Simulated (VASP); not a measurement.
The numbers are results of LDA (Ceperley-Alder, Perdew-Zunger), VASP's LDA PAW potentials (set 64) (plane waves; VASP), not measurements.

The input files of a VASP run:

File POSCAR:
```
Na2S
1
    0.0000000000     3.2700000000     3.2700000000
    3.2700000000     0.0000000000     3.2700000000
    3.2700000000     3.2700000000     0.0000000000
Na S
2 1
Direct
  0.2500000000   0.2500000000   0.2500000000
  0.7500000000   0.7500000000   0.7500000000
  0.0000000000   0.0000000000   0.0000000000
```

**KPOINTS**
```
Automatic mesh
0
gamma
 9 9 9
```

**INCAR**
```
ALGO  =  Normal
EDIFF  =  1E-6
ENCUT  =  300
ISIF  =  2
ISMEAR  =  -1
LASPH  =  .TRUE.
LCHARG  =  .FALSE.
LREAL  =  .FALSE.
LWAVE  =  .FALSE.
NELM  =  100
PREC  =  Accurate
SIGMA  =  0.02
SYSTEM  =  Na2S
```

POTCAR, in this order: Na_pv S (LDA.64 set). Program: vasp_std.

Output of the run:

### OUTCAR
```
 ion  position               nearest neighbor table
   1  0.250  0.250  0.250-
   2  0.750  0.750  0.750-
   3  0.000  0.000  0.000-
  LATTYP: Found a face centered cubic cell.
 ALAT       =     6.5400000000
 Subroutine PRICEL returns:
 Original cell was already a primitive cell.
 Subroutine GETGRP returns: Found 48 space group operations
The static configuration has the point symmetry O_h .
The dynamic configuration has the point symmetry O_h .
 Subroutine INISYM returns: Found 48 space group operations
 Subroutine IBZKPT returns following result:
 Found     35 irreducible k-points:

 Following reciprocal coordinates:
            Coordinates               Weight
  0.000000  0.000000  0.000000      1.000000
  0.111111  0.000000  0.000000      8.000000
  0.222222  0.000000  0.000000      8.000000
  0.333333  0.000000  0.000000      8.000000
  0.444444  0.000000  0.000000      8.000000
  0.111111  0.111111  0.000000      6.000000
  0.222222  0.111111  0.000000     24.000000
  0.333333  0.111111  0.000000     24.000000
...
```

File OSZICAR:
```
       N       E                     dE             d eps       ncg     rms          rms(c)
DAV:   1     0.117384243971E+03    0.11738E+03   -0.82684E+03  1002   0.102E+03
DAV:   2    -0.362852155714E+01   -0.12101E+03   -0.11767E+03  1100   0.303E+02
DAV:   3    -0.116182014870E+02   -0.79897E+01   -0.79654E+01  1214   0.819E+01
DAV:   4    -0.117174365024E+02   -0.99235E-01   -0.99204E-01  1172   0.989E+00
DAV:   5    -0.117195256233E+02   -0.20891E-02   -0.20890E-02  1204   0.137E+00    0.363E+00
DAV:   6    -0.109534645728E+02    0.76606E+00   -0.17637E+00  1068   0.676E+00    0.285E+00
DAV:   7    -0.108885931316E+02    0.64871E-01   -0.16740E-01  1104   0.211E+00    0.175E+00
DAV:   8    -0.108785432037E+02    0.10050E-01   -0.13725E-02  1118   0.111E+00    0.503E-01
DAV:   9    -0.108784415318E+02    0.10167E-03   -0.49041E-04  1226   0.176E-01    0.345E-01
DAV:  10    -0.108788098821E+02   -0.36835E-03   -0.90391E-04  1004   0.238E-01    0.164E-01
DAV:  11    -0.108787902905E+02    0.19592E-04   -0.51018E-05  1100   0.803E-02    0.627E-02
DAV:  12    -0.108787900613E+02    0.22921E-06   -0.11452E-05  1202   0.426E-02    0.664E-03
DAV:  13    -0.108787897774E+02    0.28389E-06   -0.54336E-07   748   0.703E-03
   1 F= -.10878790E+02 E0= -.10878790E+02  d E =-.864051E-11
```

**OUTCAR**
```
------------------------ aborting loop because EDIFF is reached ----------------------------------------
  FORCE on cell =-STRESS in cart. coord.  units (eV):
  Direction    XX          YY          ZZ          XY          YZ          ZX
  --------------------------------------------------------------------------------------
  Total       -0.9534716     -0.9534716     -0.9534716      0.0000000      0.0000000      0.0000000
  in kB      -21.8446503    -21.8446503    -21.8446503      0.0000000      0.0000000      0.0000000
  external PRESSURE =     -21.8446503 kB  Pullay stress =       0.0000000 kB
  volume of cell :       69.93
      direct lattice vectors                 reciprocal lattice vectors
     0.000000000  3.270000000  3.270000000    -0.152905199  0.152905199  0.152905199
     3.270000000  0.000000000  3.270000000     0.152905199 -0.152905199  0.152905199
     3.270000000  3.270000000  0.000000000     0.152905199  0.152905199 -0.152905199
 POSITION                                       TOTAL-FORCE (eV/Angst)
 -----------------------------------------------------------------------------------
      1.63500      1.63500      1.63500        -0.000000     -0.000000     -0.000000
      4.90500      4.90500      4.90500         0.000000      0.000000      0.000000
      0.00000      0.00000      0.00000        -0.000000     -0.000000     -0.000000
 -----------------------------------------------------------------------------------
    total drift:                                0.000000      0.000000      0.000000
  FREE ENERGIE OF THE ION-ELECTRON SYSTEM (eV)
  ---------------------------------------------------
  free  energy   TOTEN  =       -10.8787897774 eV

  energy  without entropy=      -10.8787897774  energy(sigma->0) =      -10.87878978
```
(Selected blocks of OUTCAR.)

At this cut-off the stress carries a Pulay error, which pulls relaxed volumes low.

The structure is a typed Na2S crystal. The cell was not relaxed at this level.
